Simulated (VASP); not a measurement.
A convergence study with VASP on GaN (zinc blende): one setting is varied, all else stays as given below, so the limit is that of these other settings.

```
CELL_PARAMETERS angstrom
      0.00000     2.26000     2.26000
      2.26000     0.00000     2.26000
      2.26000     2.26000     0.00000
ATOMIC_POSITIONS crystal
  Ga 0.00000 0.00000 0.00000
  N  0.25000 0.25000 0.25000
```

Calculation: PBEsol GGA, VASP's PBE PAW potentials (set 64) (plane waves; VASP). The tightest run used: 700 eV cut-off, 19×19×19 Γ-centred mesh, Gaussian smearing of 0.050 eV, potentials Ga_d N.

```
setting     E (eV/atom)  pressure (GPa)  irreducible k-points
----------  -----------  --------------  --------------------
1×1×1 mesh       1.6990           55.43                     1
2×2×2 mesh      -5.6835            0.39                     3
3×3×3 mesh      -6.4097           -2.71                     4
4×4×4 mesh      -6.5293           -3.07                     8
5×5×5 mesh      -6.5541           -3.09                    10
6×6×6 mesh      -6.5602           -3.07                    16
```

Question: These are the cheaper rows. Estimate the results at 19×19×19 mesh, and how far the last row shown lies from them.

Answer: 
```csv
quantity,tightest run,last row shown is off by
E (eV/atom),-6.5626,0.0024
pressure (GPa),-3.00,-0.07
```

The compound is GaN in the zinc blende structure, a metastable form; wurtzite is the usual one. The cell was not relaxed at this level.
